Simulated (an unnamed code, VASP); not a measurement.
## TiSi2Te2H2 (1T-TiTe2 under H-SiSi-H chair, AC) in two plane-wave programs

One calculation is typed for both programs; each brings its own data sets. How far apart do they land? Of the first pair: The structure shown is the start of the unnamed-code relaxation below; VASP solves that cell, so the two are compared at the walk's first step.

Method: plane waves, with VASP 6.6.1 beside it; PBE with D3(BJ), in the unnamed code.

## 1. Starting point

The cell holds 7 atoms: 2 Te, 1 Ti, 2 H and 2 Si. Its edges and angles: a = 3.707 Å, b = 3.706 Å, c = 43.912 Å, α = 90.0°, β = 90.0°, γ = 120.0°. Vacuum lies along c. The height across the vacuum is the one that the program set for its solve, not the one typed.

## 2. The unnamed code: relaxation, PBE with D3(BJ)

The unnamed code runs on its default PAW (the set named soft_2) files.

The two programs are compared at the cell with which this relaxation starts, whose forces are those of its first step.

input.yaml reads:

```yaml
crystal:
  lattice:
    - [3.7065, 0.0, 0.0]
    - [-1.85325, 3.2099231591, 0.0]
    - [0.0, 0.0, 26.0559216553]
  atoms:
    - { symbol: Te, position: [0.6666666667, 0.3333333333, 0.3070319333] }
    - { symbol: Ti, position: [0.0, 0.0, 0.3775710166] }
    - { symbol: Te, position: [0.3333333333, 0.6666666667, 0.4481100999] }
    - { symbol: H, position: [0.3333333333, 0.6666666667, 0.5555712764] }
    - { symbol: Si, position: [0.3333333333, 0.6666666667, 0.6100694447] }
    - { symbol: Si, position: [0.0, 0.0, 0.6384698985] }
    - { symbol: H, position: [0.0, 0.0, 0.6929680667] }
  periodic: [true, true, false]
kpoints:
  mp_grid: { grid: [9, 9, 1] }
hamiltonian:
  xc: pbe
  dispersion: d3bj
scf:
  occupations: { method: fermi_dirac, width: 0.05 }
relax:
  f_tol: 0.01
  max_steps: 90
  cell: {}
```

Started as:

```console
> dft run input.yaml --threads 4 --pin off --max-ram 8192MiB --backend cpu --events-out ev --progress --plain --runs-dir out
```

Numbers of over 12 decimals in the logs are rounded to 6 here.

The program printed:

```text
Warning: crystal.periodic: the lattice vector that does not repeat stood 0.000° off the slab's normal, 26.056 Å along it as the deck builds it. The run solves the slab on a vector along the normal, 43.912 Å long, with every atom where it was (on the deck's vector they left 16.00 Å outside them, and the widest stretch free of ions among them is 2.80 Å). A fractional position that the run reports is one of the run's ce [...]
crystal.periodic: the lattice vector that does not repeat stood 0.000° off the slab's normal, 26.056 Å along it as the deck builds it. The run solves the slab on a vector along the normal, 43.912 Å long, with every atom where it was (on the deck's vector they left 16.00 Å outside them, and the widest stretch free of ions among them is 2.80 Å). A fractional position that the run reports is one of the run's cell, which [...]
Engine: dft, x86_64-unknown-linux-gnu
Pseudopotentials: kind: paw
Pseudopotential: Te, paw, valence charge 16, recommended cutoff 420 eV (normal), Te.paw
Pseudopotential: Ti, paw, valence charge 12, recommended cutoff 420 eV (normal), Ti.paw
Pseudopotential: H, paw, valence charge 1, recommended cutoff 420 eV (normal), H.paw
Pseudopotential: Si, paw, valence charge 4, recommended cutoff 420 eV (normal), Si.paw
Functional definition: PBE
  parameter kappa = 0.804
  parameter beta = 0.066725
  exchange = pbe_x(kappa = kappa, mu = beta*pi^2/3)
  correlation = pbe_c(beta = beta)
Crystal: 7 atoms, lattice volume = 522.445 Å³
Basis set: ecut = 420 eV, 10275 PW (Γ), exchange–correlation on 50×50×600 points (8 copies of the dense FFT grid, shifted against one another)
Bands: 34, of which v1, the nominal top of the filled ones, is band 27 counted from 1 (26 counted from 0)
Symmetry: 6 space group operations
Space group: P3m1 (ITA 156), of the structure as read, at distance tolerance 8.1e-5 Å
k-points: 12 of 81 (time reversal used)
Non-local potential: Te, projectors of the file, l = 0: 2, l = 1: 2, l = 2: 2, l = 3: 2
Non-local potential: Ti, projectors of the file, l = 0: 3, l = 1: 2, l = 2: 3, l = 3: 1
Non-local potential: H, projectors of the file, l = 0: 2, l = 1: 1
Non-local potential: Si, projectors of the file, l = 0: 2, l = 1: 2, l = 2: 2
PAW form: soft (Blöchl's): semilocal exchange-correlation on the pseudo side does not see the compensation charge
PAW one-centre angular grid: Te, 590 points (default); XC on 64 Gauss nodes
PAW one-centre angular grid: Ti, 590 points (default); XC on 64 Gauss nodes
[...]
relax step   3: F+E_penalty+E_count = -17766.37929802 eV  Δ(F+E_penalty+E_count) = -7.354e-2 eV  max|allowed force component| = 2.088e-1 eV/Å  Δτ_max = 0.1521 Å  P = +1.051 N/m  Ω = 536.582 Å³  energy of the carried Pulay correction = -1.190e-3 eV  fix = [c, alpha, beta]  reactions: c +0.000 N/m  (8 SCF iters, dr2 threshold 7.00e-7 eV, accepted)
[...]
relax step   4: F+E_penalty+E_count = -17766.38597825 eV  Δ(F+E_penalty+E_count) = -6.680e-3 eV  max|allowed force component| = 2.352e-2 eV/Å  Δτ_max = 0.0123 Å  P = +0.235 N/m  Ω = 541.605 Å³  energy of the carried Pulay correction = -1.605e-3 eV  fix = [c, alpha, beta]  reactions: c +0.000 N/m  (7 SCF iters, dr2 threshold 7.00e-7 eV, accepted)
[...]
relax step   5: F+E_penalty+E_count = -17766.38618960 eV  Δ(F+E_penalty+E_count) = -2.113e-4 eV  max|allowed force component| = 8.724e-3 eV/Å  Δτ_max = 0.0072 Å  P = +0.016 N/m  Ω = 543.429 Å³  energy of the carried Pulay correction = -1.755e-3 eV  fix = [c, alpha, beta]  reactions: c +0.000 N/m  (6 SCF iters, dr2 threshold 3.46e-8 eV, accepted)
[...]
relax step   6: F+E_penalty+E_count = -17766.38809958 eV  Δ(F+E_penalty+E_count) = -1.910e-3 eV  max|allowed force component| = 9.081e-3 eV/Å  Δτ_max = 0.0000 Å  P = +0.029 N/m  Ω = 543.429 Å³  fix = [c, alpha, beta]  reactions: c +0.000 N/m  stress off target by 2.86e-2 N/m on what of the cell is left free  SCF on the basis re-selected at this cell (its energy is not comparable with the rows above)  (8 SCF iters)
basis re-selected at this cell: Δ(F+E_penalty+E_count) = -1.910e-3 eV, ΔP = +0.013 N/m vs the last step (what re-selecting the basis moved, of the pressure what is left beyond the Pulay correction that the steps carried, after the strain that the cell walked since its last selection, with what the two solves' SCF thresholds leave and, on support functions, any second-order correction that the steps lacked; it is no measure of the basis error at this ecutwfc). The dense FFT grid was sized anew with the basis: this SCF ran on 27×27×300 points, the steps before it on 25×25×300, so part of this shift can come from that change (see relax.cell in the input reference). [rest of the remark cut]
SCF converged after 8 iterations
Free energy (F): -17766.388100 eV
Harris-Foulkes:  -17766.388100 eV  (|F-HF|=3.41e-9)
Internal energy: -17766.374023 eV  (E = F + TS)
E sigma→0 (E₀):  -17766.381061 eV
Entropy (-TS):   -0.014077 eV (-2.011 meV/atom)
Fermi energy:    -4.854370 eV
--- Per-component energies (eV) ---
  E_band       = -1425.546793
  E_kinetic    = 740.467868
  E_local      = -168776.215570  (includes V_loc(G=0)·N_el)
  E_nonlocal   = -556.376116
  E_hartree    = 84275.246333
  E_xc         = -474.160747
  E_vxc        = -446.424501  (∫ρ·V_xc dr)
  E_paw        = -11399.378243  (= ΣΔE_a)
  E_vpaw       = -937.488853  (= ΣTr[D̂ρ^β])
  E_aug_tail   = -0.002666  (compensation charges beyond the density's cutoff)
  E_ewald      = 78425.608874
  E_disp       = -1.563757  (pairwise vdW)
  E_smearing   = -0.014077  (= −TS)
  E_closure    = 0.000000  (closes the sum)
  Σ components = -17766.388100   (vs F -17766.388100, Δ=0.00e0)
--- Forces (eV/Å), atoms counted from 1 ---
  atom   1  Te     0.00000000    -0.00000000     0.00219905
  atom   2  Ti    -0.00000000     0.00000000     0.00089879
  atom   3  Te    -0.00000000     0.00000000    -0.00288712
  atom   4  H     -0.00000000     0.00000000     0.00248881
  atom   5  Si     0.00000000    -0.00000000    -0.00843541
  atom   6  Si     0.00000000     0.00000000     0.00908149
  atom   7  H      0.00000000     0.00000000    -0.00334458
  max |Σ_I F_I| component: 1.03e-6 eV/Å
--- 2D stress c σ (N/m, compression-positive) ---
        0.028565      -0.000000      -0.000000
       -0.000000       0.028565      -0.000000
       -0.000000      -0.000000       0.000000
  P = ½ c Tr σ = 0.0286 N/m
--- Relaxed structure (5 steps of the walk, 5 accepted, 1 SCFs on fresh bases) ---
  F+E_penalty+E_count = -17766.38809958 eV   max|allowed force component| = 9.081e-3 eV/Å   (the final SCF, on the basis selected at the relaxed cell)
  cell:  # Å, volume = 543.4293 Å³
    - [3.780205, 2.727642369759426e-18, 0]
    - [-1.890103, 3.273754, 0]
    - [0, 0, 43.911843]
  atoms:
    - { symbol: Te, position: [0.666667, 0.333333, 0.182411] }
    - { symbol: Ti, position: [-4.548485777448982e-17, -5.022437492359593e-17, 0.221613] }
    - { symbol: Te, position: [0.333333, 0.666667, 0.260645] }
    - { symbol: H, position: [0.333333, 0.666667, 0.329392] }
    - { symbol: Si, position: [0.333333, 0.666667, 0.363564] }
    - { symbol: Si, position: [-3.9452105683477145e-17, -5.022437492359593e-17, 0.381009] }
    - { symbol: H, position: [-3.7051295637305004e-17, -5.022437492359593e-17, 0.415172] }
```

It took 33 s on 4 threads of Intel Xeon Platinum 8488C (Sapphire Rapids), shared host; peak memory 1.1 GiB.

Reading the cycles: dr2 is the Hartree energy of the density residual (eV), the measure of convergence; HF is the Harris–Foulkes estimate of the energy, which meets the free energy F at convergence.

## 3. VASP: single point, PBE with D3(BJ), start cell, pair 1

The same cell, functional, mesh and smearing now go to VASP, with its own data sets.

Lines of VASP's logs that name or quote its potential files are left out.

INCAR reads:

```
SYSTEM = TiSi2Te2H2
PREC = Accurate
ENCUT = 400
EDIFF = 1E-06
NELM = 120
ISMEAR = -1
SIGMA = 0.05
LREAL = .FALSE.
ALGO = Normal
GGA = PE
IVDW = 12
NBANDS = 24
LASPH = .TRUE.
LORBIT = 11
LWAVE = .FALSE.
LCHARG = .FALSE.
ISIF = 2
LDIPOL = .TRUE.
IDIPOL = 3
DIPOL = 0.5 0.5 0.309
LVHAR = .TRUE.
GGA_COMPAT = .FALSE.
NELMDL = -8
KPAR = 2
```

POSCAR reads:

```
TiSi2Te2H2
1.0
    3.7065000000      0.0000000000      0.0000000000
   -1.8532500000      3.2099230000      0.0000000000
    0.0000000000      0.0000000000     43.9118430000
Te Ti H Si
2 1 2 2
Direct
    0.6666666147      0.3333332295      0.1821831983
    0.3333333853      0.6666667705      0.2658946016
    0.0000000000      0.0000000000      0.2240388999
    0.3333333853      0.6666667705      0.3296587210
    0.0000000000      0.0000000000      0.4111857022
    0.3333333853      0.6666667705      0.3619962387
    0.0000000000      0.0000000000      0.3788481845
```

KPOINTS reads:

```
Automatic mesh
0
Gamma
9 9 1
0 0 0
```

Potentials, in the order of the species: Te, Ti_sv, H and Si (PBE family, release 64).

Started as:

```console
> mpirun -np 2 vasp_std
```

The program printed:

```text
[banner, memory and clock lines left out]
running    2 mpi-ranks, on    1 nodes
 distrk:  each k-point on    1 cores,    2 groups
 distr:  one band on    1 cores,    1 groups

 POSCAR found type information on POSCAR TeTiH Si
 POSCAR found :  4 types and       7 ions
 LDA part: xc-table for (Slater+PW92), standard interpolation
 POSCAR, INCAR and KPOINTS ok, starting setup
 FFT: planning ... GRIDC
 FFT: planning ... GRID_SOFT
 FFT: planning ... GRID
 WAVECAR not read
 entering main loop
       N       E                     dE             d eps       ncg     rms          rms(c)
DAV:   1     0.194162704952E+03    0.19416E+03   -0.11964E+04   704   0.849E+02
DAV:   2    -0.116640549404E+02   -0.20583E+03   -0.19904E+03   832   0.216E+02
DAV:   3    -0.346261804171E+02   -0.22962E+02   -0.22824E+02   944   0.684E+01
DAV:   4    -0.365688354588E+02   -0.19427E+01   -0.19385E+01   928   0.175E+01
DAV:   5    -0.367016351682E+02   -0.13280E+00   -0.13280E+00   816   0.338E+00
DAV:   6    -0.367030133114E+02   -0.13781E-02   -0.13781E-02   816   0.499E-01
DAV:   7    -0.367030677236E+02   -0.54412E-04   -0.54412E-04   872   0.844E-02
DAV:   8    -0.367030683649E+02   -0.64132E-06   -0.64137E-06   768   0.111E-02    0.143E+01
DAV:   9    -0.369438333296E+02   -0.24076E+00   -0.43655E+01   832   0.325E+01    0.199E+01
DAV:  10    -0.344320023372E+02    0.25118E+01   -0.32188E+01   776   0.406E+01    0.850E+00
DAV:  11    -0.334952026837E+02    0.93680E+00   -0.62698E+00   728   0.100E+01    0.378E+00
DAV:  12    -0.332838069552E+02    0.21140E+00   -0.86206E-01   704   0.620E+00    0.153E+00
DAV:  13    -0.332833950638E+02    0.41189E-03   -0.76938E-02   800   0.168E+00    0.120E+00
DAV:  14    -0.332883665072E+02   -0.49714E-02   -0.33561E-02   792   0.132E+00    0.697E-01
[...]
DAV:  25    -0.332781414258E+02   -0.55677E-04   -0.43685E-06   640   0.120E-02    0.553E-03
DAV:  26    -0.332781962369E+02   -0.54811E-04   -0.14145E-06   536   0.578E-03    0.509E-03
DAV:  27    -0.332782295883E+02   -0.33351E-04   -0.72298E-07   528   0.415E-03    0.286E-03
DAV:  28    -0.332782494752E+02   -0.19887E-04   -0.61020E-07   488   0.402E-03    0.149E-03
DAV:  29    -0.332782593022E+02   -0.98270E-05   -0.27765E-07   488   0.256E-03    0.118E-03
DAV:  30    -0.332782649432E+02   -0.56409E-05   -0.13204E-07   488   0.154E-03    0.633E-04
DAV:  31    -0.332782677102E+02   -0.27671E-05   -0.88026E-08   512   0.942E-04    0.564E-04
DAV:  32    -0.332782683068E+02   -0.59657E-06   -0.12864E-08   456   0.523E-04
   1 F= -.34910785E+02 E0= -.34905575E+02  d E =-.104203E-01
```

(Continued in part 2 of 2.)

[Lines on the potential files, build, host, timing and source positions are cut from VASP's logs without a mark.]

[Logs are printed without paths, hosts, clocks, repeated set-up lines and the standing remarks that a program may print on its own settings, such as how far it seeks lower states.]

[Hosts, paths, dates, database ids (printed as entryN), source tags and the programs' standing remarks are cut or masked in the printed files.]

[VASP runs that did not converge can be left out without a line of their own.]
